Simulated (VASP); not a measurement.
Calculation: HSE06 screened hybrid, VASP's PBE PAW potentials (set 64) (plane waves; VASP 6.6.1).

VASP input:

### KPOINTS_OPT
```
named points and PBE's band edges
7
Reciprocal
  0.000000   0.000000   0.000000 1 ! GAMMA
 -0.500000  -0.500000   0.000000 1 ! X
  0.000000   0.000000   0.500000 1 ! L
 -0.500000  -0.250000   0.250000 1 ! W
 -0.375000   0.000000   0.375000 1 ! K
 -0.375000  -0.375000   0.250000 1 ! U
 -0.035710  -0.035710   0.000000 1 ! near an edge
```

KPOINTS:
```
Automatic mesh
0
Gamma
6 6 6
0 0 0
```

POSCAR:
```
ZnSe
1
    0.0000000000     2.8698492386     2.8698492386
    2.8698492386     0.0000000000     2.8698492386
    2.8698492386     2.8698492386     0.0000000000
Zn Se
1 1
Direct
  0.0000000000   0.0000000000   0.0000000000
  0.2500000000   0.2500000000   0.2500000000
```

**INCAR**
```
# general
SYSTEM   = ZnSe
PREC     = Accurate
ENCUT    = 520
LREAL    = .False.
LASPH    = .True.
ISYM     = 3

# electronic loop
EDIFF    = 1E-6
NELM     = 60
ALGO     = Normal
LMAXMIX  = 4

# smearing
ISMEAR   = 0
SIGMA    = 0.05

# functional
GGA      = PE
LHFCALC  = .True.
AEXX     = 0.25
HFSCREEN = 0.2
PRECFOCK = Fast

# ions
ISIF     = 2

# output
LWAVE    = .False.
LCHARG   = .False.
```

POTCAR, in this order: Zn Se (PBE.64 set). Program: vasp_std. Read from the step before: WAVECAR.

Output of the run:

OUTCAR:
```
 ion  position               nearest neighbor table
   1  0.000  0.000  0.000-   2 2.49   2 2.49   2 2.49   2 2.49
   2  0.250  0.250  0.250-   1 2.49   1 2.49   1 2.49   1 2.49
  LATTYP: Found a face centered cubic cell.
 ALAT       =     5.7396984772
 Subroutine PRICEL returns:
 Original cell was already a primitive cell.
 Subroutine GETGRP returns: Found 24 space group operations
The static configuration has the point symmetry T_d .
The dynamic configuration has the point symmetry T_d .
 Subroutine INISYM returns: Found 24 space group operations
 Subroutine IBZKPT returns following result:
 Found     16 irreducible k-points:

 Following reciprocal coordinates:
            Coordinates               Weight
  0.000000  0.000000  0.000000      1.000000
  0.166667  0.000000  0.000000      8.000000
  0.333333  0.000000  0.000000      8.000000
  0.500000  0.000000  0.000000      4.000000
  0.166667  0.166667  0.000000      6.000000
  0.333333  0.166667  0.000000     24.000000
  0.500000  0.166667  0.000000     24.000000
 -0.333333  0.166667  0.000000     24.000000
 -0.166667  0.166667  0.000000     12.000000
...
```

OSZICAR:
```
       N       E                     dE             d eps       ncg     rms          rms(c)
DAV:   1    -0.746170346758E+01   -0.74617E+01   -0.79439E-01   531   0.267E+01    0.206E+00
DAV:   2    -0.744508721055E+01    0.16616E-01   -0.19518E-01   491   0.931E+00    0.110E+00
DAV:   3    -0.744495279857E+01    0.13441E-03   -0.19223E-02   506   0.240E+00    0.703E-01
DAV:   4    -0.744458753477E+01    0.36526E-03   -0.14830E-03   466   0.491E-01    0.414E-01
DAV:   5    -0.744446481851E+01    0.12272E-03   -0.23589E-04   524   0.164E-01    0.239E-01
DAV:   6    -0.744443467887E+01    0.30140E-04   -0.46491E-05   456   0.691E-02    0.133E-01
DAV:   7    -0.744442163283E+01    0.13046E-04   -0.51725E-06   446   0.266E-02    0.731E-02
DAV:   8    -0.744441678053E+01    0.48523E-05   -0.20195E-06   441   0.129E-02    0.391E-02
DAV:   9    -0.744441506816E+01    0.17124E-05   -0.69211E-07   243   0.749E-03    0.210E-02
DAV:  10    -0.744441480691E+01    0.26124E-06   -0.32117E-07   213   0.536E-03
   1 F= -.74444148E+01 E0= -.74444148E+01  d E =-.696956E-18
       N       E                     dE             ncg
```

**OUTCAR**
```
------------------------ aborting loop because EDIFF is reached ----------------------------------------
  FORCE on cell =-STRESS in cart. coord.  units (eV):
  Direction    XX          YY          ZZ          XY          YZ          ZX
  --------------------------------------------------------------------------------------
  Total       -0.3632964     -0.3632964     -0.3632964      0.0000000      0.0000000      0.0000000
  in kB      -12.3130172    -12.3130172    -12.3130172      0.0000000      0.0000000      0.0000000
  external PRESSURE =     -12.3130172 kB  Pullay stress =       0.0000000 kB
  volume of cell :       47.27
      direct lattice vectors                 reciprocal lattice vectors
     0.000000000  2.869849239  2.869849239    -0.174225180  0.174225180  0.174225180
     2.869849239  0.000000000  2.869849239     0.174225180 -0.174225180  0.174225180
     2.869849239  2.869849239  0.000000000     0.174225180  0.174225180 -0.174225180
  FREE ENERGIE OF THE ION-ELECTRON SYSTEM (eV)
  ---------------------------------------------------
  free  energy   TOTEN  =        -7.4444148069 eV

  energy  without entropy=       -7.4444148069  energy(sigma->0) =       -7.44441481

  exchange ACFDT corr.  =         0.00000000  see jH, gK, PRB 81, 115126
```
(Selected blocks of OUTCAR.)

The compound is ZnSe in the zinc blende structure. The cell was relaxed first with PBE, not with HSE06, so a stress remains here.
